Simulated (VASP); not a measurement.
These are PW91 GGA, VASP's PBE PAW potentials (set 64) (plane waves; VASP) values and carry that method's errors.

VASP input:

### POSCAR
```
SnS2
1
    1.8567280758    -3.2159476529    -0.0000000000
    1.8567280758     3.2159476529     0.0000000000
   -0.0000000000     0.0000000000     6.5099206280
Sn S
1 2
Direct
  0.0000000000   0.0000000000   0.0000000000
  0.3333330000   0.6666670000   0.2263971118
  0.6666670000   0.3333330000   0.7736028882
```

### KPOINTS
```
Automatic mesh
0
Gamma
6 6 3
0 0 0
```

INCAR:
```
SYSTEM = SnS2
PREC = Accurate
ENCUT = 520
EDIFF = 1E-6
NELM = 100
ALGO = Normal
LREAL = .FALSE.
LASPH = .TRUE.
ISMEAR = 0
SIGMA = 0.05
GGA = 91
LMAXMIX = 4
LWAVE = .FALSE.
LCHARG = .FALSE.
IBRION = 2
ISIF = 3
NSW = 60
EDIFFG = -0.02
```

POTCAR, in this order: Sn_d S (PBE.64 set). Program: vasp_std.

Output

### OSZICAR
```
       N       E                     dE             d eps       ncg     rms          rms(c)
DAV:   1     0.205987639306E+03    0.20599E+03   -0.12694E+04   586   0.172E+03
DAV:   2     0.115019458994E+02   -0.19449E+03   -0.19122E+03   627   0.397E+02
DAV:   3    -0.129901229812E+02   -0.24492E+02   -0.23536E+02   742   0.128E+02
DAV:   4    -0.138012995148E+02   -0.81118E+00   -0.81043E+00   731   0.247E+01
DAV:   5    -0.138225381884E+02   -0.21239E-01   -0.21237E-01   936   0.405E+00    0.791E+00
DAV:   6    -0.132877977767E+02    0.53474E+00   -0.13433E+00   856   0.133E+01    0.590E+00
DAV:   7    -0.132647490672E+02    0.23049E-01   -0.28735E-01   760   0.378E+00    0.209E+00
DAV:   8    -0.132642552136E+02    0.49385E-03   -0.26074E-02   749   0.169E+00    0.650E-01
DAV:   9    -0.132647220261E+02   -0.46681E-03   -0.25591E-03   768   0.440E-01    0.142E-01
DAV:  10    -0.132647180389E+02    0.39872E-05   -0.32058E-04   870   0.146E-01    0.787E-02
DAV:  11    -0.132647764044E+02   -0.58365E-04   -0.91097E-05   668   0.617E-02    0.254E-02
DAV:  12    -0.132647752125E+02    0.11919E-05   -0.37951E-06   775   0.160E-02    0.139E-02
DAV:  13    -0.132647783024E+02   -0.30899E-05   -0.61403E-06   642   0.175E-02    0.509E-03
DAV:  14    -0.132647782653E+02    0.37186E-07   -0.29006E-07   482   0.359E-03
   1 F= -.13264778E+02 E0= -.13264778E+02  d E =-.132648E+02
       N       E                     dE             d eps       ncg     rms          rms(c)
DAV:   1    -0.132668137583E+02   -0.20355E-02   -0.59778E-02   716   0.287E+00    0.289E-01
DAV:   2    -0.132655324235E+02    0.12813E-02   -0.41797E-03   717   0.814E-01    0.126E-01
DAV:   3    -0.132651244400E+02    0.40798E-03   -0.10275E-03   740   0.421E-01    0.523E-02
DAV:   4    -0.132650910339E+02    0.33406E-04   -0.13069E-04   875   0.134E-01    0.180E-02
DAV:   5    -0.132650882841E+02    0.27497E-05   -0.17424E-05   839   0.509E-02    0.838E-03
DAV:   6    -0.132650893715E+02   -0.10874E-05   -0.41708E-06   555   0.235E-02    0.236E-03
DAV:   7    -0.132650896153E+02   -0.24380E-06   -0.24727E-07   321   0.545E-03
   2 F= -.13265090E+02 E0= -.13265090E+02  d E =-.311350E-03
       N       E                     dE             d eps       ncg     rms          rms(c)
DAV:   1    -0.132651588445E+02   -0.69473E-04   -0.21440E-03   716   0.547E-01    0.545E-02
DAV:   2    -0.132651120009E+02    0.46844E-04   -0.14986E-04   718   0.157E-01    0.239E-02
DAV:   3    -0.132650974203E+02    0.14581E-04   -0.37536E-05   738   0.813E-02    0.989E-03
DAV:   4    -0.132650968351E+02    0.58517E-06   -0.46492E-06   556   0.252E-02
   3 F= -.13265097E+02 E0= -.13265097E+02  d E =-.318570E-03
       N       E                     dE             d eps       ncg     rms          rms(c)
DAV:   1    -0.132670159516E+02   -0.19185E-02   -0.57397E-02   653   0.265E+00    0.222E-01
DAV:   2    -0.132657626698E+02    0.12533E-02   -0.39601E-03   708   0.860E-01    0.127E-01
DAV:   3    -0.132652833189E+02    0.47935E-03   -0.12001E-03   705   0.464E-01    0.456E-02
DAV:   4    -0.132652556380E+02    0.27681E-04   -0.12171E-04   832   0.109E-01    0.232E-02
DAV:   5    -0.132652518075E+02    0.38306E-05   -0.13290E-05   802   0.365E-02    0.112E-02
DAV:   6    -0.132652509256E+02    0.88181E-06   -0.54018E-06   728   0.269E-02
   4 F= -.13265251E+02 E0= -.13265251E+02  d E =-.154091E-03
       N       E                     dE             d eps       ncg     rms          rms(c)
DAV:   1    -0.132652844543E+02   -0.32647E-04   -0.10989E-03   647   0.363E-01    0.300E-02
DAV:   2    -0.132652603835E+02    0.24071E-04   -0.76511E-05   711   0.121E-01    0.178E-02
DAV:   3    -0.132652510789E+02    0.93046E-05   -0.24323E-05   740   0.663E-02    0.645E-03
DAV:   4    -0.132652501121E+02    0.96686E-06   -0.19252E-06   438   0.148E-02
   5 F= -.13265250E+02 E0= -.13265250E+02  d E =-.153277E-03
       N       E                     dE             d eps       ncg     rms          rms(c)
DAV:   1    -0.132658254104E+02   -0.57433E-03   -0.27966E-02   653   0.169E+00    0.132E-01
DAV:   2    -0.132655371226E+02    0.28829E-03   -0.16602E-03   709   0.510E-01    0.674E-02
DAV:   3    -0.132654214203E+02    0.11570E-03   -0.21448E-04   680   0.204E-01    0.331E-02
DAV:   4    -0.132653996952E+02    0.21725E-04   -0.54530E-05   827   0.877E-02    0.125E-02
DAV:   5    -0.132653976683E+02    0.20269E-05   -0.53121E-06   665   0.204E-02    0.477E-03
DAV:   6    -0.132653971843E+02    0.48400E-06   -0.42287E-07   299   0.652E-03
   6 F= -.13265397E+02 E0= -.13265397E+02  d E =-.147072E-03
       N       E                     dE             d eps       ncg     rms          rms(c)
DAV:   1    -0.132696249475E+02   -0.42273E-02   -0.25190E-01   645   0.511E+00    0.399E-01
DAV:   2    -0.132670534250E+02    0.25715E-02   -0.15109E-02   725   0.152E+00    0.204E-01
DAV:   3    -0.132660158992E+02    0.10375E-02   -0.18436E-03   680   0.591E-01    0.102E-01
DAV:   4    -0.132658197796E+02    0.19612E-03   -0.51740E-04   823   0.274E-01    0.364E-02
DAV:   5    -0.132658101416E+02    0.96381E-05   -0.51360E-05   826   0.632E-02    0.139E-02
DAV:   6    -0.132658089610E+02    0.11806E-05   -0.39739E-06   638   0.186E-02    0.337E-03
DAV:   7    -0.132658091751E+02   -0.21408E-06   -0.11257E-06   494   0.149E-02
   7 F= -.13265809E+02 E0= -.13265809E+02  d E =-.559063E-03
       N       E                     dE             d eps       ncg     rms          rms(c)
DAV:   1    -0.132814916948E+02   -0.15683E-01   -0.10016E+00   645   0.102E+01    0.804E-01
DAV:   2    -0.132714508307E+02    0.10041E-01   -0.59950E-02   733   0.298E+00    0.408E-01
DAV:   3    -0.132673794000E+02    0.40714E-02   -0.68782E-03   680   0.112E+00    0.210E-01
DAV:   4    -0.132665341241E+02    0.84528E-03   -0.21886E-03   813   0.567E-01    0.696E-02
DAV:   5    -0.132665049754E+02    0.29149E-04   -0.22135E-04   796   0.133E-01    0.239E-02
DAV:   6    -0.132665047753E+02    0.20008E-06   -0.14921E-05   695   0.332E-02    0.672E-03
DAV:   7    -0.132665068512E+02   -0.20759E-05   -0.44183E-06   659   0.278E-02    0.316E-03
DAV:   8    -0.132665076565E+02   -0.80527E-06   -0.12224E-06   479   0.900E-03
   8 F= -.13266508E+02 E0= -.13266508E+02  d E =-.125754E-02
       N       E                     dE             d eps       ncg     rms          rms(c)
DAV:   1    -0.133250580216E+02   -0.58551E-01   -0.39636E+00   637   0.205E+01    0.165E+00
DAV:   2    -0.132871973969E+02    0.37861E-01   -0.23874E-01   726   0.582E+00    0.822E-01
DAV:   3    -0.132715733559E+02    0.15624E-01   -0.24007E-02   680   0.204E+00    0.444E-01
DAV:   4    -0.132675473263E+02    0.40260E-02   -0.10118E-02   813   0.122E+00    0.129E-01
DAV:   5    -0.132674665656E+02    0.80761E-04   -0.99634E-04   795   0.292E-01    0.426E-02
DAV:   6    -0.132674748991E+02   -0.83335E-05   -0.57899E-05   689   0.612E-02    0.155E-02
DAV:   7    -0.132674869781E+02   -0.12079E-04   -0.19131E-05   620   0.534E-02    0.454E-03
DAV:   8    -0.132674901135E+02   -0.31354E-05   -0.41753E-06   596   0.153E-02    0.379E-03
DAV:   9    -0.132674905966E+02   -0.48306E-06   -0.56834E-07   515   0.712E-03
   9 F= -.13267491E+02 E0= -.13267491E+02  d E =-.224048E-02
```

OUTCAR:
```
------------------------ aborting loop because EDIFF is reached ----------------------------------------
  FORCE on cell =-STRESS in cart. coord.  units (eV):
  Direction    XX          YY          ZZ          XY          YZ          ZX
  --------------------------------------------------------------------------------------
  Total        0.0392237      0.0392237      0.0400505     -0.0000000     -0.0000000      0.0000000
  in kB        0.7854870      0.7854871      0.8020443     -0.0000000     -0.0000000      0.0000000
  external PRESSURE =       0.7910061 kB  Pullay stress =       0.0000000 kB
  volume of cell :       80.01
      direct lattice vectors                 reciprocal lattice vectors
     1.851707974 -3.207252579  0.000000000     0.270020979 -0.155896671  0.000000000
     1.851707974  3.207252579 -0.000000000     0.270020979  0.155896671 -0.000000000
    -0.000000000  0.000000000  6.735728604     0.000000000  0.000000000  0.148462039
  FREE ENERGIE OF THE ION-ELECTRON SYSTEM (eV)
  ---------------------------------------------------
  free  energy   TOTEN  =       -13.2674905966 eV

  energy  without entropy=      -13.2674905966  energy(sigma->0) =      -13.26749060

 reached required accuracy - stopping structural energy minimisation
```
(Selected blocks of OUTCAR.)

CONTCAR:
```
SnS2
   1.00000000000000
     1.8517079739234958   -3.2072525790057442    0.0000000000000001
     1.8517079739234958    3.2072525790057442   -0.0000000000000002
    -0.0000000000000000    0.0000000000000001    6.7357286039659767
  Sn              S
     1     2
Direct
     0.0000000000000000    0.0000000000000000    0.0000000000000000
     0.3333330000000032    0.6666669999999968    0.2193004980615719
     0.6666669999999968    0.3333330000000032    0.7806995019384281
```

Energy and stress use the plane-wave basis of the starting cell. Without a dispersion term in the relaxation, distances and binding between the weakly bound layers, chains or molecules are unreliable, and so is what depends on them.

The compound is SnS2 in the 1T layered structure. This run relaxes it. Symmetry was kept, so distortions that lower it aren't found. The start is the result of an earlier pass.
